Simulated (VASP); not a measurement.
These are PBE GGA, VASP's PBE PAW potentials (set 64) (plane waves; VASP) values and carry that method's errors.

VASP ran on this input.

POSCAR:
```
V
3.104920
 -0.5000000000   0.4948894013   0.4886274042
  0.5000000000  -0.4948894013   0.4886274042
  0.5000000000   0.4948894013  -0.4886274042
V
1
Cartesian
  0.0000000000   0.0000000000   0.0000000000
```

### INCAR
```
! general
SYSTEM   = V
PREC     = Accurate
ENCUT    = 400   ! plane-wave cut-off (eV)
LREAL    = F
LASPH    = T   ! aspherical one-centre terms
KSPACING = 0.16
KGAMMA   = T

! electronic loop
EDIFF    = 1E-6   ! SCF stop (eV)
NELM     = 100   ! most electronic steps
ALGO     = Normal
LMAXMIX  = 4   ! l cut-off of mixed one-centre charges

! smearing
ISMEAR   = 1   ! Methfessel-Paxton
SIGMA    = 0.1

! functional
GGA      = PE   ! PBE

! ions
ISIF     = 2   ! forces and stress, cell fixed

! output
LWAVE    = F
LCHARG   = F
```

POTCAR, in this order: V_sv (PBE.64 set). Program: vasp_std.

The resulting files:

File OSZICAR:
```
       N       E                     dE             d eps       ncg     rms          rms(c)
DAV:   1     0.706849498204E+02    0.70685E+02   -0.64254E+03 65142   0.117E+03
DAV:   2    -0.923349654064E+01   -0.79918E+02   -0.78253E+02 67006   0.328E+02
DAV:   3    -0.104692096027E+02   -0.12357E+01   -0.12122E+01 69248   0.476E+01
DAV:   4    -0.104775447444E+02   -0.83351E-02   -0.83227E-02 65770   0.394E+00
DAV:   5    -0.104776183147E+02   -0.73570E-04   -0.73570E-04 67898   0.386E-01    0.166E+01
DAV:   6    -0.897901583915E+01    0.14986E+01   -0.66168E+00 65202   0.372E+01    0.133E+00
DAV:   7    -0.896049826619E+01    0.18518E-01   -0.29151E-02 65474   0.285E+00    0.822E-01
DAV:   8    -0.895127397984E+01    0.92243E-02   -0.69111E-03 66112   0.133E+00    0.700E-02
DAV:   9    -0.895131244542E+01   -0.38466E-04   -0.21826E-04 65154   0.222E-01    0.370E-02
DAV:  10    -0.895131097053E+01    0.14749E-05   -0.28582E-05 65856   0.802E-02    0.571E-03
DAV:  11    -0.895131076415E+01    0.20637E-06   -0.12768E-06 43148   0.170E-02
   1 F= -.89513108E+01 E0= -.89513084E+01  d E =-.706023E-05
```

File OUTCAR:
```
------------------------ aborting loop because EDIFF is reached ----------------------------------------
  FORCE on cell =-STRESS in cart. coord.  units (eV):
  Direction    XX          YY          ZZ          XY          YZ          ZX
  --------------------------------------------------------------------------------------
  Total       -1.2588551     -1.1694618     -1.0512900      0.0000000      0.0000000      0.0000000
  in kB     -139.3218130   -129.4283455   -116.3498688      0.0000000      0.0000000      0.0000000
  external PRESSURE =    -128.3666758 kB  Pullay stress =       0.0000000 kB
  volume of cell :       14.48
      direct lattice vectors                 reciprocal lattice vectors
    -1.552460000  1.536592000  1.517149000     0.000000000  0.325395421  0.329565521
     1.552460000 -1.536592000  1.517149000     0.322069490  0.000000000  0.329565521
     1.552460000  1.536592000 -1.517149000     0.322069490  0.325395421  0.000000000
 POSITION                                       TOTAL-FORCE (eV/Angst)
 -----------------------------------------------------------------------------------
      0.00000      0.00000      0.00000         0.000000      0.000000      0.000000
 -----------------------------------------------------------------------------------
    total drift:                                0.000000      0.000000      0.000000
  FREE ENERGIE OF THE ION-ELECTRON SYSTEM (eV)
  ---------------------------------------------------
  free  energy   TOTEN  =        -8.9513107642 eV

  energy  without entropy=       -8.9513037039  energy(sigma->0) =       -8.95130841
```
(Selected blocks of OUTCAR.)

The crystal is bcc V with its cell strained to orthorhombic (space group Immm). The cell was not relaxed at this level, and its one atom sits on its ideal site. The run is one of a series of settings (KGAMMA = .TRUE., KSPACING = 0.16, KPOINTS file removed against the base run), some of them coarse on purpose. The run is not spin-polarised, so no magnetic state was tried.
